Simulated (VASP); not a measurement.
# 2H-WTe2 monolayer and its bilayer

Aim: relax 2H-WTe2 monolayer, place its levels against the vacuum, then find how two sheets stack and bind.

Method: r2SCAN with rVV10, no spin polarisation; plane waves and PAW (W, Te), in VASP 6.6.1.

Report form: the programs' logs are mostly left out.

## (1) Set-up

The cell holds 3 atoms: 1 W and 2 Te. Its edges and angles: a = 3.550 Å, b = 3.550 Å, c = 22.000 Å, α = 90.0°, β = 90.0°, γ = 120.0°. Vacuum lies along c.

Structure file:

```xyz
3
Lattice="3.5500 0.0000 0.0000 -1.7750 3.0744 0.0000 0.0000 0.0000 22.0000" Properties=species:S:1:pos:R:3
W     0.0000    2.0496   11.0000
Te    1.7750    1.0248    9.1950
Te    1.7750    1.0248   12.8050
```

## (2) Relaxing the monolayer

The sheet's cell relaxes in its plane with the atoms, while the vacuum is kept.

The input, INCAR:

```
SYSTEM = Te2W
PREC = Normal
ENCUT = 350
EDIFF = 1E-06
NELM = 120
ISMEAR = 0
SIGMA = 0.03
LREAL = .FALSE.
ALGO = Normal
METAGGA = R2SCAN
LUSE_VDW = .TRUE.
IVDW_NL = 2
BPARAM = 11.95
CPARAM = 0.0093
LASPH = .TRUE.
NBANDS = 15
LORBIT = 11
LWAVE = .FALSE.
LCHARG = .FALSE.
KPAR = 4
IBRION = 2
NSW = 50
ISIF = 3
EDIFFG = -0.015
POTIM = 0.4
IDIPOL = 3
LDIPOL = .TRUE.
DIPOL = 0.5 0.5 0.5
LATTICE_CONSTRAINTS = .TRUE. .TRUE. .FALSE.
```

The input, POSCAR:

```
Te2W
1.0
    3.5500000000      0.0000000000      0.0000000000
   -1.7750000000      3.0743901834      0.0000000000
    0.0000000000      0.0000000000     22.0000000000
W Te
1 2
Direct
    0.3333333333      0.6666666667      0.5000000000
    0.6666666667      0.3333333333      0.4179545455
    0.6666666667      0.3333333333      0.5820454545
```

The input, KPOINTS:

```
Automatic mesh
0
Gamma
12 12 1
0 0 0
```

Potentials, in the order of the species: W and Te (PBE family, release 64).

Run with:

```sh
$ mpirun -np 4 vasp_std
```

Elapsed: 2.2 min, on 4 MPI ranks of AMD EPYC 9R45, shared host; peak memory 1.2 GiB; 8.7 min of CPU time.

This run has no spin polarisation, although W can carry a moment. The gap is read on the k-mesh alone, so it is an upper bound where the band edges lie off the mesh. The PAW data sets were made with PBE, which is usual practice but a small mismatch for other functionals. The data set W keeps the semicore shell frozen, which is cheaper and a little less accurate. The run keeps the 12 symmetry operations of its start, so it cannot find a distortion of lower symmetry.

The steps of the relaxation:

| step | energy less that of the first step (eV) | largest force (eV/Å) | pressure (GPa) | volume (Å³) |
| --- | --- | --- | --- | --- |
| 1 | 0.0000 | 0.2054 | -0.46 | 240.11 |
| 2 | -0.0028 | 0.0866 | 0.24 | 236.31 |
| 3 | -0.0042 | 0.0216 | -0.02 | 237.69 |
| 4 | -0.0042 | 0.0257 | -0.02 | 237.74 |
| 5 | -0.0042 | 0.0294 | -0.03 | 237.79 |
| 6 | -0.0042 | 0.0199 | -0.03 | 237.91 |
| 7 | -0.0043 | 0.0064 | -0.03 | 238.10 |

| cell as run | before | after | change |
| --- | --- | --- | --- |
| a (Å) | 3.550 | 3.535 | -0.4 % |
| b (Å) | 3.550 | 3.535 | -0.4 % |

The relaxed structure:

```xyz
3
Lattice="3.5351 0.0000 0.0000 -1.7675 3.0615 0.0000 0.0000 0.0000 22.0000" Properties=species:S:1:pos:R:3
W     0.0000    2.0410   11.0000
Te    1.7675    1.0205    9.2022
Te    1.7675    1.0205   12.7978
```

Numbers from this step:

| Quantity | Value |
| --- | --- |
| electronic cycles | 54 |
| electrons | 18 |
| free energy (TOTEN) | -101.8528 eV |
| Fermi energy | -0.9498 eV |
| metallic | no |
| dipole moment | 0, 0, 0 e·Å |
| gap on the k-mesh | 1.180 eV |
| least direct gap on the k-mesh | 1.180 eV |

The run ended after 7 ionic steps, 0.004 eV below its first step, once forces and stress met EDIFFG = -0.015.

## (3) A second relaxation

The plane waves were chosen for the start cell, so the relaxation is repeated from its end.

Edit INCAR of step 2 so:

```diff
@@ -21,3 +21,3 @@
 IBRION = 2
-NSW = 50
+NSW = 30
 ISIF = 3
```

The input, POSCAR:

```
Te2W
1.0
    3.5350877370      0.0000000000      0.0000000000
   -1.7675438685      3.0614757849      0.0000000000
    0.0000000000      0.0000000000     22.0000000000
W Te
1 2
Direct
    0.3333333333      0.6666666667      0.5000000000
    0.6666666667      0.3333333333      0.4182813465
    0.6666666667      0.3333333333      0.5817186535
```

KPOINTS is that of step 2.

Run with:

```sh
$ mpirun -np 4 vasp_std
```

It took 46 s on 4 MPI ranks; peak memory 1.1 GiB; 3 min of CPU time.

Little changed from the start: no atom moved by 0.005 Å and no cell edge by 0.1 %.

Numbers from this step:

```
electronic cycles              : 23
free energy (TOTEN)            : -101.8523 eV
Fermi energy                   : -0.9505 eV
gap on the k-mesh              : 1.179 eV
least direct gap on the k-mesh : 1.179 eV
```

The start already met the threshold, so nothing moved.

## (4) Potential and states of the slab

A static run writes the electrostatic potential without exchange and correlation (LVHAR), which is flat in the vacuum and gives the level to count from. The dipole correction cancels the field that unlike faces would set up across the vacuum.

The input, INCAR:

```
SYSTEM = Te2W
PREC = Normal
ENCUT = 350
EDIFF = 1E-06
NELM = 120
ISMEAR = 0
SIGMA = 0.03
LREAL = .FALSE.
ALGO = Normal
METAGGA = R2SCAN
LUSE_VDW = .TRUE.
IVDW_NL = 2
BPARAM = 11.95
CPARAM = 0.0093
LASPH = .TRUE.
NBANDS = 15
LORBIT = 11
LWAVE = .FALSE.
LCHARG = .TRUE.
IDIPOL = 3
LDIPOL = .TRUE.
DIPOL = 0.5 0.5 0.5
LVHAR = .TRUE.
LVACPOTAV = .TRUE.
NEDOS = 1500
LELF = .TRUE.
```

POSCAR is that of step 3.

KPOINTS is that of step 3.

The input, KPOINTS_OPT:

```
Line mode
14
Line-mode
Reciprocal
  0.00000000   0.00000000   0.00000000 GAMMA
  0.50000000   0.00000000   0.00000000 M

  0.50000000   0.00000000   0.00000000 M
  0.33333333   0.33333333   0.00000000 K

  0.33333333   0.33333333   0.00000000 K
  0.00000000   0.00000000   0.00000000 GAMMA
```

Run with:

```sh
$ mpirun -np 4 vasp_std
```

Wall time 35 s (4 MPI ranks); peak memory 0.65 GiB.

Numbers from this step:

```
Fermi energy                                      : -1.002 eV
least gap on mesh and path                        : 1.179 eV
least direct gap on mesh and path                 : 1.179 eV
vacuum levels                                     : 3.755, 3.755 eV
ionisation potentials of the upper and lower face : 4.891, 4.891 eV
electron affinities of the upper and lower face   : 3.711, 3.711 eV
```

The electronic bands at the labelled points (eV, zero at the valence-band top; v1 is the highest filled band, c1 the lowest empty one):

| point | v4 | v3 | v2 | v1 | c1 | c2 | c3 | c4 |
| --- | --- | --- | --- | --- | --- | --- | --- | --- |
| Γ | -1.99 | -1.02 | -1.02 | -0.54 | 3.28 | 3.28 | 3.59 | 3.59 |
| 0.54 of the way | -2.07 | -1.57 | -1.23 | -1.03 | 1.74 | 2.28 | 2.73 | 3.98 |
| M | -2.67 | -1.93 | -1.05 | -0.63 | 1.84 | 2.21 | 3.25 | 3.75 |
| 0.46 of the way | -3.06 | -2.47 | -1.91 | -0.36 | 1.74 | 2.40 | 2.94 | 3.84 |
| K | -3.42 | -3.41 | -2.02 | 0.00 | 1.18 | 2.25 | 3.04 | 4.63 |
| 0.54 of the way | -2.68 | -1.73 | -1.10 | -0.73 | 1.60 | 2.17 | 2.35 | 3.95 |
| Γ | -1.99 | -1.02 | -1.02 | -0.54 | 3.28 | 3.28 | 3.59 | 3.59 |

Of the projections kept (W, Te), the largest for each band there; the rest of the weight can lie on other orbitals:

| point | v4 | v3 | v2 | v1 | c1 | c2 | c3 | c4 |
| --- | --- | --- | --- | --- | --- | --- | --- | --- |
| Γ | W 0.77 | W 0.75 | W 0.75 | W 0.87 | Te 0.69 | Te 0.69 | Te 0.66 | Te 0.66 |
| M | W 0.62 | Te 0.61 | W 0.77 | Te 0.76 | W 0.96 | W 0.95 | W 0.73 | W 0.58 |
| K | Te 0.80 | Te 0.62 | Te 0.55 | W 0.86 | W 0.96 | W 0.76 | W 0.85 | W 0.62 |
| Γ | W 0.77 | W 0.75 | W 0.75 | W 0.87 | Te 0.69 | Te 0.69 | Te 0.66 | Te 0.66 |

Zero at the Fermi level. The planar average of the electrostatic potential by height:

height (Å), planar average of the electrostatic potential (eV) and a bar from the least value:
```
        0        4.8 ##############################
        1        4.8 ##############################
        2        4.8 ##############################
        3        4.8 ##############################
        4        4.8 ##############################
        5        4.8 ##############################
        6        4.7 ##############################
        7        4.6 ##############################
        8        2.5 ###########################
        9      -17.0 
       10       -6.1 ###############
       11       -7.2 ##############
       12       -6.1 ###############
       13      -17.0 
       14        2.5 ###########################
       15        4.6 ##############################
       16        4.7 ##############################
       17        4.8 ##############################
       18        4.8 ##############################
       19        4.8 ##############################
       20        4.8 ##############################
       21        4.8 ##############################
```

Density of states in the PAW spheres, an atom over height of the layer and energy from the Fermi level.

Ten even steps from '0' (0.00 states/eV) to '9' (1.73 states/eV), each cell a mean:
```
000
000
040
191
262
252
474
141
252
141
232
242
232
111
242
121
121
010
000
000
000
000
```
Columns: height of the layer (Å) from 9.2 to 12.8; rows upwards: energy from the Fermi level (eV) from -7.9 to 0.5.

Valence density in the ca plane at fractional y = 0.333, with atoms of Te within 0.2 Å of it. It is the smooth field of the valence electrons, not physical close to the nuclei.

Ten even steps from '0' (-0.32 e/Å³) to '9' (0.53 e/Å³), each cell a mean:
```
33333333333333345689998766789998654333333333
33333333333333346897699766799679964433333333
33333333333333446981069766796017964433333333
33333333333333446994279766797338964433333333
33333333333333345799999766799999754333333333
33333333333333344578887766778887544333333333
33333333333333334455666677666655443333333333
33333333333333334445556677665554443333333333
33333333333333334456776666667765543333333333
```
Columns run along c (16.0 Å, from fractional 0.10 to 0.82 of the cell), rows up along a (3.5 Å). Atoms in or near the plane, at fractional coordinates: Te at (0.42, 0.67), Te at (0.58, 0.67).

ELF in the ca plane at fractional y = 0.333, with atoms of Te within 0.2 Å of it. It is the smooth field of the valence electrons, not physical close to the nuclei.

Ten even steps from '0' (0.00) to '9' (0.94), each cell a mean:
```
00000000000002578998887532578889987521000000
00000000000025799998777532577779999752100000
00000000001125899997567522566569999863110000
00000000001125799997667522577679999863100000
00000000000223689998888532578889998643000000
00000000000011246788776422367778765210000000
00000000000000001234443222234443211000000000
00000000000000000112332111123322100000000000
00000000010000124566665322246666542100000000
```
Columns run along c (16.0 Å, from fractional 0.10 to 0.82 of the cell), rows up along a (3.5 Å). Atoms in or near the plane, at fractional coordinates: Te at (0.42, 0.67), Te at (0.58, 0.67).

The map of layer states is cut here 0.5 eV above the Fermi level, so it leaves out the states above that.

The vacuum level lies 4.89 eV above the highest filled level at the upper face; both faces agree, as the slab has next to no dipole.

The program found no field-free point at its default tolerance, but its printed level agrees with the flat part of the planar average.

## (5) The slab in a field, field -0.1

A field across the slab, with the atoms held, gives the electronic response: the dipole changes linearly with the field, and the energy has a linear term from the slab's own dipole and a quadratic one from its polarisability.

Edit INCAR of step 4 so:

```diff
@@ -18,3 +18,4 @@
 LWAVE = .FALSE.
-LCHARG = .TRUE.
+LCHARG = .FALSE.
+KPAR = 4
 IDIPOL = 3
@@ -22,5 +23,2 @@
 DIPOL = 0.5 0.5 0.5
-LVHAR = .TRUE.
-LVACPOTAV = .TRUE.
-NEDOS = 1500
-LELF = .TRUE.
+EFIELD = -0.1
```

POSCAR is that of step 4.

KPOINTS is that of step 4.

Run with:

```sh
$ mpirun -np 4 vasp_std
```

It took 46 s on 4 MPI ranks; peak memory 1.1 GiB.

Numbers from this step:

- free energy (TOTEN): -101.8541 eV
- Fermi energy: -0.9515 eV
- dipole moment: 0, 0, -0.03721 e·Å

VASP counts the dipole in electrons times Å, so a positive number points the physical dipole along −c. A positive EFIELD is likewise a physical field along −c.

Energy at zero smearing: -101.85412 eV.

## (6) The slab in a field, field 0.1

Edit INCAR of step 5 so:

```diff
@@ -23,2 +23,2 @@
 DIPOL = 0.5 0.5 0.5
-EFIELD = -0.1
+EFIELD = 0.1
```

POSCAR is that of step 5.

KPOINTS is that of step 5.

Run with:

```sh
$ mpirun -np 4 vasp_std
```

Elapsed: 48 s, on 4 MPI ranks; peak memory 1.1 GiB.

This step gave:

- electronic cycles: 24
- dipole moment: 0, 0, 0.03724 e·Å

Energy at zero smearing: -101.85412 eV.

## (7) With spin-orbit coupling

This step: r2SCAN with rVV10, spin-orbit coupling, no spin polarisation; plane waves and PAW (W, Te) (VASP 6.6.1).

For heavy elements spin-orbit coupling shifts the highest filled levels.

Edit INCAR of step 6 so:

```diff
@@ -15,4 +15,8 @@
 LASPH = .TRUE.
-NBANDS = 15
-LORBIT = 11
+LNONCOLLINEAR = .TRUE.
+MAGMOM = 0 0 0 0 0 0 0 0 0
+NBANDS = 30
+GGA_COMPAT = .FALSE.
+LSORBIT = .TRUE.
+LMAXMIX = 4
 LWAVE = .FALSE.
@@ -23,2 +27 @@
 DIPOL = 0.5 0.5 0.5
-EFIELD = 0.1
```

POSCAR is that of step 6.

KPOINTS is that of step 6.

KPOINTS_OPT is that of step 4.

Run with:

```sh
$ mpirun -np 4 vasp_ncl
```

Elapsed: 18 min, on 4 MPI ranks; peak memory 2.5 GiB.

The electronic loop did not meet EDIFF within NELM cycles, so this run is left out of the comparison.

## (8) A rigid stacking

This step: r2SCAN with rVV10, no spin polarisation; plane waves and PAW (W, Te) (VASP 6.6.1).

System of this step: bilayer of 2H-WTe2 monolayer. The cell holds 6 atoms: 2 W and 4 Te. Cell: a = 3.535 Å, b = 3.535 Å, c = 27.291 Å, α = 90.0°, β = 90.0°, γ = 120.0°. upper sheet same orientation, shifted by (0.00, 0.00). Vacuum lies along c.

Two rigid sheets are set at a typed distance in several high-symmetry stackings, to find where to start. The upper sheet is shifted or turned in the plane and never flipped over.

The input, INCAR:

```
SYSTEM = Te2W
PREC = Normal
ENCUT = 350
EDIFF = 1E-05
NELM = 120
ISMEAR = 0
SIGMA = 0.03
LREAL = .FALSE.
ALGO = Normal
METAGGA = R2SCAN
LUSE_VDW = .TRUE.
IVDW_NL = 2
BPARAM = 11.95
CPARAM = 0.0093
LASPH = .TRUE.
NBANDS = 24
LORBIT = 11
LWAVE = .FALSE.
LCHARG = .FALSE.
KPAR = 4
IDIPOL = 3
LDIPOL = .TRUE.
DIPOL = 0.5 0.5 0.5
```

The input, POSCAR:

```
Te2W
1.0
    3.5350877370      0.0000000000      0.0000000000
   -1.7675438685      3.0614757849      0.0000000000
    0.0000000000      0.0000000000     27.2912415080
W Te
2 4
Direct
    0.3333333300      0.6666666700      0.3773302300
    0.3333333300      0.6666666700      0.6226697700
    0.6666666700      0.3333333300      0.3114552300
    0.6666666700      0.3333333300      0.4432052200
    0.6666666700      0.3333333300      0.5567947800
    0.6666666700      0.3333333300      0.6885447700
```

KPOINTS is that of step 7.

Run with:

```sh
$ mpirun -np 4 vasp_std
```

It took 70 s on 4 MPI ranks; peak memory 1.3 GiB; 4.3 min of CPU time.

Numbers from this step:

```
electronic cycles              : 20
electrons                      : 36
free energy (TOTEN)            : -203.1465 eV
Fermi energy                   : 1.876 eV
dipole moment                  : 0, 0, 0 e·Å
gap on the k-mesh              : 0.5922 eV
least direct gap on the k-mesh : 1.100 eV
```

Force by atom:

| atom | x (eV/Å) | y (eV/Å) | z (eV/Å) | size |
| --- | --- | --- | --- | --- |
| W1 | 0.00 | 0.00 | -0.32 | 0.32 |
| W2 | 0.00 | 0.00 | 0.32 | 0.32 |
| Te3 | 0.00 | 0.00 | -0.02 | 0.02 |
| Te4 | 0.00 | 0.00 | -1.72 | 1.72 |
| Te5 | 0.00 | 0.00 | 1.72 | 1.72 |
| Te6 | 0.00 | 0.00 | 0.02 | 0.02 |

Energy at zero smearing: -203.14648 eV.

## (9) A rigid stacking

INCAR is that of step 8.

The input, POSCAR:

```
Te2W
1.0
    3.5350877370      0.0000000000      0.0000000000
   -1.7675438685      3.0614757849      0.0000000000
    0.0000000000      0.0000000000     27.2912415080
W Te
2 4
Direct
    0.3333333300      0.6666666700      0.3773302300
    0.6666666700      0.3333333300      0.6226697700
    0.6666666700      0.3333333300      0.3114552300
    0.6666666700      0.3333333300      0.4432052200
    0.0000000000      1.0000000000      0.5567947800
    0.0000000000      1.0000000000      0.6885447700
```

KPOINTS is that of step 8.

Run with:

```sh
$ mpirun -np 4 vasp_std
```

The job ended after 73 s (4 MPI ranks; peak memory 1.4 GiB).

Energy at zero smearing: -203.85932 eV.

## (10) A rigid stacking

INCAR is that of step 9.

Edit POSCAR of step 9 so:

```diff
@@ -12,3 +12,3 @@
     0.6666666700      0.3333333300      0.4432052200
-    0.0000000000      1.0000000000      0.5567947800
-    0.0000000000      1.0000000000      0.6885447700
+    0.3333333300      0.6666666700      0.5567947800
+    0.3333333300      0.6666666700      0.6885447700
```

KPOINTS is that of step 9.

Run with:

```sh
$ mpirun -np 4 vasp_std
```

Wall time 70 s (4 MPI ranks); peak memory 1.4 GiB.

Energy at zero smearing: -203.88319 eV.

## (11) A rigid stacking

INCAR is that of step 10.

The input, POSCAR:

```
Te2W
1.0
    3.5350877370      0.0000000000      0.0000000000
   -1.7675438685      3.0614757849      0.0000000000
    0.0000000000      0.0000000000     27.2912415080
W Te
2 4
Direct
    0.3333333300      0.6666666700      0.3773302300
    0.0000000000      1.0000000000      0.6226697700
    0.6666666700      0.3333333300      0.3114552300
    0.6666666700      0.3333333300      0.4432052200
    0.6666666700      0.3333333300      0.5567947800
    0.6666666700      0.3333333300      0.6885447700
```

KPOINTS is that of step 10.

Run with:

```sh
$ mpirun -np 4 vasp_std
```

Run time: 71 s. Hardware: 4 MPI ranks; peak memory 1.3 GiB; 4.4 min of CPU time.

Energy at zero smearing: -203.21090 eV.

## (12) A rigid stacking

INCAR is that of step 11.

The input, POSCAR:

```
Te2W
1.0
    3.5350877370      0.0000000000      0.0000000000
   -1.7675438685      3.0614757849      0.0000000000
    0.0000000000      0.0000000000     27.2912415080
W Te
2 4
Direct
    0.3333333300      0.6666666700      0.3773302300
    0.3333333300      0.6666666700      0.6226697700
    0.6666666700      0.3333333300      0.3114552300
    0.6666666700      0.3333333300      0.4432052200
    1.0000000000      0.0000000000      0.5567947800
    1.0000000000      0.0000000000      0.6885447700
```

KPOINTS is that of step 11.

Run with:

```sh
$ mpirun -np 4 vasp_std
```

Elapsed: 67 s, on 4 MPI ranks; peak memory 1.4 GiB.

Energy at zero smearing: -203.79394 eV.

## (13) Relaxing the bilayer

The lowest stacking relaxes at the monolayer's lattice.

Edit INCAR of step 12 so:

```diff
@@ -3,3 +3,3 @@
 ENCUT = 350
-EDIFF = 1E-05
+EDIFF = 1E-07
 NELM = 120
@@ -20,2 +20,8 @@
 KPAR = 4
+IBRION = 2
+NSW = 70
+ISIF = 2
+EDIFFG = -0.004
+POTIM = 0.8
+MAXMIX = 40
 IDIPOL = 3
```

The input, POSCAR:

```
Te2W
1.0
    3.5350877370      0.0000000000      0.0000000000
   -1.7675438685      3.0614757849      0.0000000000
    0.0000000000      0.0000000000     27.2912415080
W Te
2 4
Direct
    0.3333333300      0.6666666700      0.3773302300
    0.6666666700      0.3333333300      0.6226697700
    0.6666666700      0.3333333300      0.3114552300
    0.6666666700      0.3333333300      0.4432052200
    0.3333333300      0.6666666700      0.5567947800
    0.3333333300      0.6666666700      0.6885447700
```

KPOINTS is that of step 12.

Run with:

```sh
$ mpirun -np 4 vasp_std
```

The job ended after 26 min (4 MPI ranks; peak memory 1.4 GiB; 1.6 h of CPU time).

Step by step (22 of 35):

| step | energy less that of the first step (eV) | largest force (eV/Å) |
| --- | --- | --- |
| 1 | 0.0000 | 0.2482 |
| 3 | -0.0078 | 0.1812 |
| 4 | -0.0142 | 0.2068 |
| 6 | -0.0283 | 0.7004 |
| 7 | -0.0317 | 0.4803 |
| 9 | -0.0379 | 0.4120 |
| 11 | -0.0551 | 0.1307 |
| 12 | -0.0529 | 0.2946 |
| 14 | -0.0574 | 0.1001 |
| 16 | -0.0590 | 0.0358 |
| 17 | -0.0590 | 0.0689 |
| 19 | -0.0594 | 0.0205 |
| 20 | -0.0594 | 0.0246 |
| 22 | -0.0594 | 0.0087 |
| 24 | -0.0595 | 0.0143 |
| 25 | -0.0595 | 0.0325 |
| 27 | -0.0595 | 0.0201 |
| 29 | -0.0595 | 0.0148 |
| 30 | -0.0595 | 0.0079 |
| 32 | -0.0595 | 0.0091 |
| 33 | -0.0595 | 0.0078 |
| 35 | -0.0595 | 0.0011 |

The atoms that moved most (Å):

| atom | dx | dy | dz | length |
| --- | --- | --- | --- | --- |
| W2 | 0.000 | 0.000 | 0.221 | 0.221 |
| W1 | 0.000 | 0.000 | -0.221 | 0.221 |
| Te3 | 0.000 | 0.000 | -0.220 | 0.220 |
| Te6 | 0.000 | 0.000 | 0.220 | 0.220 |
| Te5 | 0.000 | 0.000 | 0.220 | 0.220 |
| Te4 | 0.000 | 0.000 | -0.220 | 0.220 |

The relaxed structure:

```xyz
6
Lattice="3.5351 0.0000 0.0000 -1.7675 3.0615 0.0000 0.0000 0.0000 27.2912" Properties=species:S:1:pos:R:3
W     0.0000    2.0410   10.0766
W     1.7675    1.0205   17.2147
Te    1.7675    1.0205    8.2797
Te    1.7675    1.0205   11.8761
Te    0.0000    2.0410   15.4152
Te    0.0000    2.0410   19.0115
```

This step gave:

```yaml
electronic_cycles: 415
free_energy_toten: -203.9427 eV
fermi_energy: 1.354 eV
dipole_moment: 0, 0, -5.60e-5 e·Å
gap_on_the_k_mesh: 1.133 eV
least_direct_gap_on_the_k_mesh: 1.133 eV
```

The run ended after 35 ionic steps, 0.060 eV below its first step, once the forces on the free atoms met EDIFFG = -0.004.

(Part 1 of 2 ends here.)

[Lines on the potential files, build, host, timing and source positions are cut from VASP's logs without a mark.]

[Logs are printed without paths, hosts, clocks, repeated set-up lines and the standing remarks that a program may print on its own settings, such as how far it seeks lower states.]

[Hosts, paths, dates, database ids (printed as entryN), source tags and the programs' standing remarks are cut or masked in the printed files.]

[Runs that stopped without an error message from VASP are left out.]

[In band tables of VASP the shares of atoms and orbitals are scaled to a sum of 1 inside the atoms' spheres.]
